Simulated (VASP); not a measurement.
Here is the system:

```xyz
5
Lattice="3.8156 0.0000 0.0000 0.0000 3.8156 0.0000 0.0000 0.0000 3.8156" Properties=species:S:1:pos:R:3 pbc="T T T"
Sr     0.0000     0.0000     0.0000
V      1.9078     1.9078     1.9078
O      1.9078     0.0000     1.9078
O      0.0000     1.9078     1.9078
O      1.9078     1.9078     0.0000
```

The numbers are results of PBEsol GGA, VASP's PBE PAW potentials (set 64) (plane waves; VASP 6.6.1), not measurements. Numerical set-up: 600 eV cut-off, 12×12×12 Γ-centred mesh, first-order Methfessel-Paxton smearing of 0.10 eV, potentials Sr_sv V_sv O.

Each row applies one change to this cell, which was relaxed at other settings and keeps the small stress of the first row; at a fixed cut-off the stress holds a Pulay part, so it need not integrate to ΔE exactly. Stress is in GPa, positive when the cell is compressed.

| change | ΔE (meV/atom) | σxx | σyy | σzz | largest shear component, with its sign (GPa) | largest force (eV/Å) |
|---|---|---|---|---|---|---|
| none | 0.0 | -0.29 | -0.29 | -0.29 | 0.00 | 0.000 |
| biaxial strain of +0.5 % in the xy plane | 0.8 | -2.62 | -2.62 | -1.41 | 0.00 | 0.000 |
| biaxial strain of -0.5 % in the xy plane | 0.9 | 2.20 | 2.20 | 0.89 | 0.00 | 0.000 |
| biaxial strain of +1.0 % in the xy plane | 3.1 | -4.81 | -4.81 | -2.50 | 0.00 | 0.000 |
| biaxial strain of -1.0 % in the xy plane | 3.6 | 4.83 | 4.83 | 2.12 | 0.00 | 0.000 |
| biaxial strain of +1.5 % in the xy plane | 7.0 | -6.87 | -6.87 | -3.56 | 0.00 | 0.000 |
| biaxial strain of -1.5 % in the xy plane | 8.2 | 7.63 | 7.63 | 3.41 | 0.00 | 0.000 |
| biaxial strain of +2.0 % in the xy plane | 12.3 | -8.80 | -8.80 | -4.57 | 0.00 | 0.000 |
| biaxial strain of -2.0 % in the xy plane | 14.7 | 10.60 | 10.60 | 4.76 | 0.00 | 0.000 |
| biaxial strain of +2.5 % in the xy plane | 18.9 | -10.61 | -10.61 | -5.55 | 0.00 | 0.000 |
| biaxial strain of -2.5 % in the xy plane | 23.3 | 13.76 | 13.76 | 6.18 | 0.00 | 0.000 |
| biaxial strain of +3.0 % in the xy plane | 26.9 | -12.30 | -12.30 | -6.50 | 0.00 | 0.000 |
| biaxial strain of -3.0 % in the xy plane | 34.0 | 17.10 | 17.10 | 7.66 | 0.00 | 0.000 |

Failed runs are left out, and for metals the shear rows, which the mesh's noise covers.

The compound is SrVO3 in the cubic perovskite structure. The run is not spin-polarised, so no magnetic state was tried. The electron count is odd and the run is not spin-polarised, which forces a metal.
